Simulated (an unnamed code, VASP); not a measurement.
# GaAs: VASP beside the unnamed code

Wanted: the spread between two codes on one cell, functional and k mesh. The cell is taken from a series of runs on this material, whose earlier steps may have relaxed, scaled, displaced or heated it; both programs get it as it stands.

Method: plane waves, with VASP 6.6.1 beside it; PBEsol, in the unnamed code.

**1. Starting point**

The cell holds 2 atoms: 1 Ga and 1 As. Its edges and angles: a = 3.871 Å, b = 3.871 Å, c = 24.900 Å, α = 90.0°, β = 90.0°, γ = 120.0°. Vacuum lies along c.

Coordinates:

```cif
data_structure
_symmetry_space_group_name_H-M 'P 1'
_symmetry_Int_Tables_number 1
_cell_length_a 3.8712
_cell_length_b 3.8712
_cell_length_c 24.9000
_cell_angle_alpha 90.000
_cell_angle_beta 90.000
_cell_angle_gamma 120.000
_cell_volume 323.16
loop_
_atom_site_label
_atom_site_type_symbol
_atom_site_fract_x
_atom_site_fract_y
_atom_site_fract_z
_atom_site_occupancy
Ga1 Ga 0.33333 0.66667 0.41452 1
As2 As 0.66667 0.33333 0.38870 1
```

**2. VASP: zone-centre phonons, PBEsol, pair 1**

Second derivatives magnify differences that forces hide, and they need a tight electronic threshold.

Lines of VASP's logs that name or quote its potential files are left out.

The input, INCAR:

```
SYSTEM = GaAs
PREC = Accurate
ENCUT = 500
EDIFF = 1E-08
NELM = 120
ISMEAR = 0
SIGMA = 0.01
LREAL = .FALSE.
ALGO = Normal
GGA = PS
NBANDS = 15
LORBIT = 11
LWAVE = .FALSE.
LCHARG = .FALSE.
ISIF = 2
IBRION = 8
LASPH = .TRUE.
GGA_COMPAT = .FALSE.
EFERMI = MIDGAP
NELMDL = -8
KPAR = 2
```

The input, POSCAR:

```
GaAs
1.0
    3.8711825736      0.0000000000      0.0000000000
   -1.9355912868      3.3525424514      0.0000000000
    0.0000000000      0.0000000000     24.9000000000
Ga As
1 1
Direct
    0.3333333333      0.6666666667      0.4145167415
    0.6666666666      0.3333333334      0.3886961099
```

The input, KPOINTS:

```
Automatic mesh
0
Gamma
9 9 1
0 0 0
```

PAW data sets: Ga_d and As (PBE family, release 64).

Launch:

```bash
> mpirun -np 2 vasp_std
```

Numbers of over 12 decimals in the logs are rounded to 6 here.

Output:

```text
[banner, memory and clock lines left out]
running    2 mpi-ranks, on    1 nodes
 distrk:  each k-point on    1 cores,    2 groups
 distr:  one band on    1 cores,    1 groups

 POSCAR found type information on POSCAR GaAs
 POSCAR found :  2 types and       2 ions
|                                                                             |
|               ----> ADVICE to this user running VASP <----                  |
|                                                                             |
|     You enforced a specific xc type in the INCAR file but a different       |
|     [... a line on the potential file left out ...]
|     I HOPE YOU KNOW WHAT YOU ARE DOING!                                     |
|                                                                             |

 LDA part: xc-table for (Slater+PW92), standard interpolation
 POSCAR, INCAR and KPOINTS ok, starting setup
 FFT: planning ... GRIDC
 FFT: planning ... GRID_SOFT
 FFT: planning ... GRID
 WAVECAR not read
 entering main loop
       N       E                     dE             d eps       ncg     rms          rms(c)
DAV:   1     0.759536255478E+02    0.75954E+02   -0.69077E+03   448   0.829E+02
DAV:   2    -0.107514594323E+01   -0.77029E+02   -0.73886E+02   451   0.172E+02
DAV:   3    -0.817944250491E+01   -0.71043E+01   -0.70718E+01   452   0.536E+01
DAV:   4    -0.847613766337E+01   -0.29670E+00   -0.29618E+00   530   0.121E+01
DAV:   5    -0.847994780012E+01   -0.38101E-02   -0.38093E-02   475   0.116E+00
DAV:   6    -0.847999746039E+01   -0.49660E-04   -0.49658E-04   530   0.180E-01
DAV:   7    -0.847999809435E+01   -0.63396E-06   -0.63396E-06   489   0.177E-02
DAV:   8    -0.847999811152E+01   -0.17170E-07   -0.17153E-07   537   0.312E-03    0.338E+00
DAV:   9    -0.813829262738E+01    0.34171E+00   -0.61301E-01   559   0.119E+01    0.195E+00
DAV:  10    -0.806610926270E+01    0.72183E-01   -0.21413E-01   472   0.336E+00    0.532E-01
DAV:  11    -0.805819728091E+01    0.79120E-02   -0.29204E-02   486   0.194E+00    0.233E-01
DAV:  12    -0.805549993484E+01    0.26973E-02   -0.51205E-03   459   0.582E-01    0.964E-02
DAV:  13    -0.805513378955E+01    0.36615E-03   -0.63522E-04   451   0.219E-01    0.568E-02
DAV:  14    -0.805455230208E+01    0.58149E-03   -0.10670E-03   437   0.205E-01    0.307E-02
[...]
DAV:  21    -0.805649881762E+01   -0.24922E-04   -0.85357E-07   423   0.498E-03    0.637E-04
DAV:  22    -0.805651545514E+01   -0.16638E-04   -0.68859E-07   451   0.290E-03    0.276E-04
DAV:  23    -0.805651800721E+01   -0.25521E-05   -0.48591E-08   438   0.894E-04    0.201E-04
DAV:  24    -0.805651962927E+01   -0.16221E-05   -0.38289E-08   396   0.583E-04    0.944E-05
DAV:  25    -0.805651975845E+01   -0.12918E-06   -0.70375E-10   362   0.180E-04    0.524E-05
DAV:  26    -0.805651992192E+01   -0.16347E-06   -0.25888E-09   371   0.221E-04    0.157E-05
DAV:  27    -0.805651996527E+01   -0.43351E-07   -0.46410E-10   369   0.186E-04    0.105E-05
DAV:  28    -0.805651997423E+01   -0.89572E-08    0.45097E-11   348   0.113E-04
   1 F= -.80565200E+01 E0= -.80565200E+01  d E =0.000000E+00
 Linear response reoptimize wavefunctions to high precision
DAV:   1    -0.805651997675E+01   -0.25229E-08    0.24784E-10   341   0.348E-05
DAV:   2    -0.805651997677E+01   -0.19099E-10    0.27209E-10   320   0.194E-05
 Linear response DOF=           4
 Linear response progress:
  Degree of freedom:   1/  4
       N       E                     dE             d eps       ncg     rms          rms(c)
RMM:   1    -0.166738765040E+00   -0.16674E+00   -0.74272E-03  1532   0.812E+00
RMM:   2    -0.164551379383E+00    0.21874E-02   -0.38087E-02  2365   0.146E+00    0.540E-02
RMM:   3    -0.164432432108E+00    0.11895E-03   -0.25927E-03  2506   0.349E-01    0.380E-02
RMM:   4    -0.164260771671E+00    0.17166E-03   -0.22673E-04  2562   0.123E-01    0.111E-02
RMM:   5    -0.164210208917E+00    0.50563E-04   -0.49917E-05  2594   0.485E-02    0.166E-03
RMM:   6    -0.164209394882E+00    0.81403E-06   -0.12778E-05  2680   0.203E-02    0.517E-04
RMM:   7    -0.164208153079E+00    0.12418E-05    0.12679E-06  2682   0.933E-03    0.150E-04
RMM:   8    -0.164208040994E+00    0.11209E-06   -0.19866E-06  2665   0.462E-03    0.545E-05
RMM:   9    -0.164207757532E+00    0.28346E-06    0.78471E-07  2718   0.236E-03    0.264E-05
RMM:  10    -0.164207899598E+00   -0.14207E-06   -0.11459E-06  2695   0.124E-03    0.145E-05
RMM:  11    -0.164207811343E+00    0.88256E-07   -0.35416E-07  2674   0.653E-04    0.860E-06
RMM:  12    -0.164207762247E+00    0.49095E-07    0.17189E-07  2692   0.357E-04    0.121E-05
RMM:  13    -0.164207800800E+00   -0.38553E-07   -0.21772E-07  2517   0.199E-04    0.171E-05
RMM:  14    -0.164207758009E+00    0.42791E-07    0.26786E-08  2534   0.119E-04    0.225E-05
RMM:  15    -0.164207707935E+00    0.50075E-07   -0.69026E-08  2497   0.810E-05    0.357E-05
RMM:  16    -0.164207680570E+00    0.27365E-07    0.61353E-08  2564   0.523E-05    0.394E-05
RMM:  17    -0.164207687395E+00   -0.68249E-08    0.20814E-10  2467   0.352E-05    0.396E-05
 first order change of Fermi-energy  -0.13882E+01
 force on displaced ion       1 direction 1 : -13.300   0.001  -0.000
 Linear response progress:
  Degree of freedom:   2/  4
       N       E                     dE             d eps       ncg     rms          rms(c)
RMM:   1    -0.173742324508E+00   -0.17374E+00    0.28846E-01   451   0.903E+00
RMM:   2    -0.175874576697E+00   -0.21323E-02   -0.23475E-02   642   0.126E+00    0.499E-02
RMM:   3    -0.176369131329E+00   -0.49455E-03   -0.60884E-03   690   0.486E-01    0.291E-02
RMM:   4    -0.176333093957E+00    0.36037E-04   -0.10721E-03   737   0.171E-01    0.117E-02
RMM:   5    -0.176312050444E+00    0.21044E-04   -0.50349E-05   754   0.505E-02    0.408E-03
RMM:   6    -0.176317379913E+00   -0.53295E-05   -0.64617E-06   729   0.210E-02    0.182E-03
RMM:   7    -0.176322779916E+00   -0.54000E-05   -0.16576E-06   754   0.992E-03    0.111E-03
RMM:   8    -0.176333330144E+00   -0.10550E-04   -0.94207E-07   731   0.508E-03    0.479E-04
RMM:   9    -0.176337339917E+00   -0.40098E-05   -0.47079E-07   773   0.253E-03    0.341E-04
RMM:  10    -0.176339956303E+00   -0.26164E-05   -0.32685E-07   690   0.180E-03    0.161E-04
RMM:  11    -0.176340679487E+00   -0.72318E-06   -0.19839E-07   724   0.110E-03    0.791E-05
RMM:  12    -0.176340529517E+00    0.14997E-06   -0.37838E-08   704   0.568E-04    0.597E-05
RMM:  13    -0.176340657525E+00   -0.12801E-06   -0.18257E-08   691   0.406E-04    0.368E-05
RMM:  14    -0.176340559303E+00    0.98222E-07   -0.12936E-08   711   0.197E-04    0.172E-05
RMM:  15    -0.176340508899E+00    0.50403E-07   -0.38518E-09   678   0.189E-04    0.184E-05
RMM:  16    -0.176340585728E+00   -0.76829E-07   -0.46290E-09   704   0.102E-04    0.692E-06
RMM:  17    -0.176340615926E+00   -0.30198E-07    0.16395E-09   706   0.739E-05    0.504E-06
RMM:  18    -0.176340601273E+00    0.14654E-07   -0.23320E-09   721   0.491E-05    0.139E-06
RMM:  19    -0.176340597702E+00    0.35712E-08   -0.30017E-10   731   0.256E-05    0.874E-07
 first order change of Fermi-energy   0.75309E+00
 force on displaced ion       1 direction 3 :   0.000   0.000  -3.274
 Linear response progress:
  Degree of freedom:   3/  4
       N       E                     dE             d eps       ncg     rms          rms(c)
RMM:   1    -0.462614421255E-01   -0.46261E-01    0.45738E-02  2840   0.172E+00
RMM:   2    -0.431573217030E-01    0.31041E-02   -0.69114E-03  2154   0.560E-01    0.888E-02
RMM:   3    -0.433650818801E-01   -0.20776E-03   -0.68204E-04  2325   0.186E-01    0.480E-02
RMM:   4    -0.436239597766E-01   -0.25888E-03   -0.10372E-04  2466   0.774E-02    0.610E-03
RMM:   5    -0.436513936928E-01   -0.27434E-04   -0.10399E-05  2620   0.245E-02    0.301E-03
RMM:   6    -0.436335838777E-01    0.17810E-04   -0.14526E-06  2545   0.881E-03    0.590E-04
RMM:   7    -0.436388502491E-01   -0.52664E-05   -0.52913E-07  2647   0.336E-03    0.458E-04
RMM:   8    -0.436386345441E-01    0.21570E-06   -0.63591E-08  2478   0.133E-03    0.934E-05
RMM:   9    -0.436385881024E-01    0.46442E-07   -0.15919E-08  2610   0.510E-04    0.408E-05
RMM:  10    -0.436385428383E-01    0.45264E-07    0.10921E-08  2663   0.206E-04    0.149E-05
RMM:  11    -0.436385653562E-01   -0.22518E-07   -0.18989E-09  2640   0.908E-05    0.411E-06
RMM:  12    -0.436385728749E-01   -0.75187E-08    0.38945E-09  2660   0.394E-05    0.123E-06
 first order change of Fermi-energy   0.13879E+01
 force on displaced ion       2 direction 1 : -13.355   0.002   0.000
 Linear response progress:
  Degree of freedom:   4/  4
       N       E                     dE             d eps       ncg     rms          rms(c)
RMM:   1    -0.641928147208E-01   -0.64193E-01    0.71494E-02   744   0.124E+00
RMM:   2    -0.645680847699E-01   -0.37527E-03   -0.20674E-03   635   0.301E-01    0.505E-02
RMM:   3    -0.645715015722E-01   -0.34168E-05   -0.29529E-04   754   0.116E-01    0.266E-02
RMM:   4    -0.645690727594E-01    0.24288E-05   -0.52627E-05   760   0.466E-02    0.999E-03
RMM:   5    -0.645573434677E-01    0.11729E-04   -0.76347E-06   775   0.162E-02    0.291E-03
RMM:   6    -0.645527571045E-01    0.45864E-05   -0.77871E-07   711   0.596E-03    0.110E-03
RMM:   7    -0.645526374911E-01    0.11961E-06   -0.22378E-07   767   0.259E-03    0.596E-04
RMM:   8    -0.645542435151E-01   -0.16060E-05   -0.83791E-08   726   0.131E-03    0.349E-04
RMM:   9    -0.645544564183E-01   -0.21290E-06   -0.14891E-07   722   0.137E-03    0.265E-04
RMM:  10    -0.645548383418E-01   -0.38192E-06   -0.73266E-08   681   0.730E-04    0.103E-04
RMM:  11    -0.645555407723E-01   -0.70243E-06   -0.29981E-08   706   0.524E-04    0.885E-05
RMM:  12    -0.645560219916E-01   -0.48122E-06   -0.40369E-08   739   0.427E-04    0.419E-05
RMM:  13    -0.645560244480E-01   -0.24564E-08   -0.23820E-09   734   0.163E-04    0.227E-05
 first order change of Fermi-energy  -0.74975E+00
 force on displaced ion       2 direction 3 :   0.000  -0.000  -3.298
 Linear response finished
```

From OUTCAR (step 2):

```text
ion  position               nearest neighbor table
   1  0.333  0.667  0.415-   2 2.33   2 2.33   2 2.33
   2  0.667  0.333  0.389-   1 2.33   1 2.33   1 2.33

  LATTYP: Found a hexagonal cell.
 ALAT       =     3.8711825736
 C/A-ratio  =     6.4321430278

 Subroutine GETGRP returns: Found  6 space group operations
 (whereof  6 operations were pure point group operations)

The static configuration has the point symmetry C_3v.

 Found     12 irreducible k-points:

   k-points           NKPTS =     12   k-points in BZ     NKDIM =     12   number of bands    NBANDS=     15

   dimension x,y,z NGX =    28 NGY =   28 NGZ =  192
   dimension x,y,z NGXF=    56 NGYF=   56 NGZF=  384

   ENCUT  =  500.0 eV  36.75 Ry    6.06 a.u.   7.06  7.06 45.40*2*pi/ulx,y,z

   NELECT =      18.0000    total number of electrons

 k-points in reciprocal lattice and weights: Automatic mesh
   0.00000000  0.00000000  0.00000000       0.012
   0.11111111  0.00000000  0.00000000       0.074
   0.22222222 -0.00000000  0.00000000       0.074
   0.33333333  0.00000000  0.00000000       0.074
   0.44444444 -0.00000000  0.00000000       0.074
   0.11111111  0.11111111  0.00000000       0.074
   0.22222222  0.11111111  0.00000000       0.148
   0.33333333  0.11111111  0.00000000       0.148
   0.44444444  0.11111111  0.00000000       0.074
   0.22222222  0.22222222  0.00000000       0.074
   0.33333333  0.22222222  0.00000000       0.148
   0.33333333  0.33333333  0.00000000       0.025

 average (electrostatic) potential at core
       1 -73.5445       2 -57.2544

  Total        2.0032329      2.0032329      0.0029033     -0.0000000      0.0000000      0.0000000
  in kB        9.9317261      9.9317261      0.0143940     -0.0000000      0.0000000      0.0000000
  external PRESSURE =       6.6259487 kB  Pullay stress =       0.0000000 kB

  energy-cutoff  :      500.00
  volume of cell :      323.16
      direct lattice vectors                 reciprocal lattice vectors
     3.871182574  0.000000000  0.000000000     0.258318997  0.149140543  0.000000000
    -1.935591287  3.352542451  0.000000000     0.000000000  0.298281085  0.000000000
     0.000000000  0.000000000 24.900000000     0.000000000  0.000000000  0.040160643

 POSITION                                       TOTAL-FORCE (eV/Angst)
 -----------------------------------------------------------------------------------
     -0.00000      2.23503     10.32147         0.000000      0.000000      0.013871
      1.93559      1.11751      9.67853        -0.000000     -0.000000     -0.013871
 -----------------------------------------------------------------------------------
    total drift:                               -0.000002      0.000001      0.001163

 Eigenvectors and eigenvalues of the dynamical matrix
 ----------------------------------------------------

   1 f  =    9.496463 THz    59.668039 2PiTHz  316.767921 cm-1    39.274199 meV
             X         Y         Z           dx          dy          dz
     -0.000000  2.235028 10.321467     0.718988   -0.000000   -0.000000
      1.935591  1.117514  9.678533    -0.695022    0.000000    0.000000

   2 f  =    9.496463 THz    59.668039 2PiTHz  316.767921 cm-1    39.274199 meV
             X         Y         Z           dx          dy          dz
     -0.000000  2.235028 10.321467     0.000000    0.718988    0.000000
      1.935591  1.117514  9.678533    -0.000000   -0.695022   -0.000000

   3 f  =    4.715564 THz    29.628763 2PiTHz  157.294287 cm-1    19.501997 meV
             X         Y         Z           dx          dy          dz
     -0.000000  2.235028 10.321467    -0.000000    0.000000   -0.718425
      1.935591  1.117514  9.678533    -0.000000    0.000000    0.695604

   4 f/i=    0.008665 THz     0.054444 2PiTHz    0.289034 cm-1     0.035836 meV
             X         Y         Z           dx          dy          dz
     -0.000000  2.235028 10.321467    -0.000000   -0.000000    0.695604
      1.935591  1.117514  9.678533    -0.000000   -0.000000    0.718425

   5 f/i=    0.009761 THz     0.061329 2PiTHz    0.325587 cm-1     0.040368 meV
             X         Y         Z           dx          dy          dz
     -0.000000  2.235028 10.321467     0.080293    0.690368    0.000000
      1.935591  1.117514  9.678533     0.083062    0.714174    0.000000

   6 f/i=    0.009761 THz     0.061329 2PiTHz    0.325587 cm-1     0.040368 meV
             X         Y         Z           dx          dy          dz
     -0.000000  2.235028 10.321467     0.690368   -0.080293   -0.000000
      1.935591  1.117514  9.678533     0.714174   -0.083062   -0.000000

 ELASTIC MODULI CONTR FROM IONIC RELAXATION (kBar)
 Direction    XX          YY          ZZ          XY          YZ          ZX
 --------------------------------------------------------------------------------
 XX         -83.7432      5.0405    -16.0542      0.0000    -30.8585      0.0000
 YY           5.0405    -83.7432    -16.0542     -0.0000     30.8585     -0.0000
 ZZ         -16.0542    -16.0542     -6.5497     -0.0000     -0.0000     -0.0000
 XY           0.0000     -0.0000     -0.0000    -44.3918      0.0000    -35.7727
 YZ         -30.8585     30.8585     -0.0000      0.0000    -21.4509      0.0000
 ZX           0.0000     -0.0000     -0.0000    -35.7727      0.0000    -28.8271
 --------------------------------------------------------------------------------
```

(Continued in part 2 of 3.)

[Lines on the potential files, build, host, timing and source positions are cut from VASP's logs without a mark.]

[Logs are printed without paths, hosts, clocks, repeated set-up lines and the standing remarks that a program may print on its own settings, such as how far it seeks lower states.]

[Hosts, paths, dates, database ids (printed as entryN), source tags and the programs' standing remarks are cut or masked in the printed files.]

[VASP runs that did not converge can be left out without a line of their own.]
